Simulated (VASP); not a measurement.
Calculation: PBEsol GGA, VASP's PBE PAW potentials (set 64) (plane waves; VASP 6.6.1).

Input for VASP

File POSCAR:
```
CoO
1.0
  4.2600000000   2.1300000000   2.1300000000
  2.1300000000   4.2600000000   2.1300000000
  2.1300000000   2.1300000000   4.2600000000
Co O
2 2
Direct
  0.0000000000   0.0000000000   0.0000000000
  0.5000000000   0.5000000000   0.5000000000
  0.2500000000   0.2500000000   0.2500000000
  0.7500000000   0.7500000000   0.7500000000
```

File KPOINTS:
```
K-points
0
Gamma
 6 6 6
0 0 0
```

### INCAR
```
ALGO = Normal
EDIFF = 1E-6
ENCUT = 400
GGA = PS
ISIF = 2
ISMEAR = -1
ISPIN = 2
LASPH = .TRUE.
LCHARG = .FALSE.
LMAXMIX = 4
LORBIT = 11
LREAL = .FALSE.
LWAVE = .FALSE.
MAGMOM = 3.0 -3.0 0.0 0.0
NELM = 100
PREC = Accurate
SIGMA = 0.01
SYSTEM = CoO
```

POTCAR, in this order: Co O (PBE.64 set). Program: vasp_std.

Output of the run:

File OSZICAR:
```
       N       E                     dE             d eps       ncg     rms          rms(c)
DAV:   1     0.225452956898E+03    0.22545E+03   -0.12411E+04  2448   0.158E+03
DAV:   2    -0.253780872034E+01   -0.22799E+03   -0.21598E+03  2483   0.369E+02
DAV:   3    -0.318028058062E+02   -0.29265E+02   -0.27790E+02  2895   0.147E+02
DAV:   4    -0.331409246904E+02   -0.13381E+01   -0.13008E+01  3008   0.326E+01
DAV:   5    -0.331891112957E+02   -0.48187E-01   -0.48093E-01  3166   0.549E+00    0.202E+01
DAV:   6    -0.308103204072E+02    0.23788E+01   -0.60568E+01  3573   0.116E+02    0.269E+01
DAV:   7    -0.281274016654E+02    0.26829E+01   -0.29974E+01  3473   0.101E+02    0.103E+01
DAV:   8    -0.282947340553E+02   -0.16733E+00   -0.25378E+00  2915   0.164E+01    0.593E+00
DAV:   9    -0.282074694199E+02    0.87265E-01   -0.90829E-01  3995   0.176E+01    0.249E+00
DAV:  10    -0.282067604431E+02    0.70898E-03   -0.14774E-01  3247   0.686E+00    0.122E+00
DAV:  11    -0.281955939075E+02    0.11167E-01   -0.77436E-02  3745   0.395E+00    0.289E-01
DAV:  12    -0.281972038202E+02   -0.16099E-02   -0.13812E-02  3415   0.114E+00    0.207E-01
DAV:  13    -0.281969150735E+02    0.28875E-03   -0.42229E-04  3680   0.381E-01    0.106E-01
DAV:  14    -0.281968511600E+02    0.63914E-04   -0.49682E-04  3662   0.241E-01    0.605E-02
DAV:  15    -0.281968425758E+02    0.85842E-05   -0.85857E-05  3514   0.217E-01    0.203E-02
DAV:  16    -0.281968431178E+02   -0.54208E-06   -0.25289E-05  3535   0.647E-02    0.134E-02
DAV:  17    -0.281968415316E+02    0.15863E-05   -0.27737E-06  2058   0.400E-02    0.536E-03
DAV:  18    -0.281968413862E+02    0.14535E-06   -0.23256E-06  1794   0.192E-02
   1 F= -.28196841E+02 E0= -.28194584E+02  d E =-.451412E-02  mag=     0.0000
```

File OUTCAR:
```
------------------------ aborting loop because EDIFF is reached ----------------------------------------
  FORCE on cell =-STRESS in cart. coord.  units (eV):
  Direction    XX          YY          ZZ          XY          YZ          ZX
  --------------------------------------------------------------------------------------
  Total       -4.8096094     -4.8096094     -4.8096094      0.9337432      0.9337432      0.9337432
  in kB     -199.3524552   -199.3524552   -199.3524552     38.7025210     38.7025210     38.7025210
  external PRESSURE =    -199.3524552 kB  Pullay stress =       0.0000000 kB
  volume of cell :       38.65
      direct lattice vectors                 reciprocal lattice vectors
     4.260000000  2.130000000  2.130000000     0.352112676 -0.117370892 -0.117370892
     2.130000000  4.260000000  2.130000000    -0.117370892  0.352112676 -0.117370892
     2.130000000  2.130000000  4.260000000    -0.117370892 -0.117370892  0.352112676
 POSITION                                       TOTAL-FORCE (eV/Angst)
 -----------------------------------------------------------------------------------
      0.00000      0.00000      0.00000        -0.000000     -0.000000      0.000000
      4.26000      4.26000      4.26000         0.000000     -0.000000      0.000000
      2.13000      2.13000      2.13000         0.000000      0.000000     -0.000000
      6.39000      6.39000      6.39000        -0.000000     -0.000000      0.000000
 -----------------------------------------------------------------------------------
    total drift:                                0.000000      0.000000      0.000000
  FREE ENERGIE OF THE ION-ELECTRON SYSTEM (eV)
  ---------------------------------------------------
  free  energy   TOTEN  =       -28.1968413862 eV

  energy  without entropy=      -28.1923272639  energy(sigma->0) =      -28.19458433

 total charge

# of ion       s       p       d       tot
------------------------------------------
    1        0.296   0.357   7.162   7.815
    2        0.296   0.357   7.162   7.815
    3        1.581   3.398   0.000   4.979
    4        1.581   3.398   0.000   4.979
--------------------------------------------------
tot          3.754   7.509  14.324  25.587

 magnetization (x)

# of ion       s       p       d       tot
------------------------------------------
    1       -0.003  -0.005   2.417   2.409
    2        0.003   0.005  -2.417  -2.409
    3        0.000   0.000   0.000   0.000
    4        0.000   0.000   0.000   0.000
--------------------------------------------------
tot          0.000   0.000   0.000   0.000
```
(Selected blocks of OUTCAR.)

At this cut-off the stress carries a Pulay error, which pulls relaxed volumes low.

The structure is a typed CoO crystal (Fm-3m). The cell was not relaxed at this level. The k-mesh is coarse (spacing up to 0.41 per Å, 2π included), so the numbers may not be converged in it. The run is one of a series of settings (GGA = PS against the base run), some of them coarse on purpose.
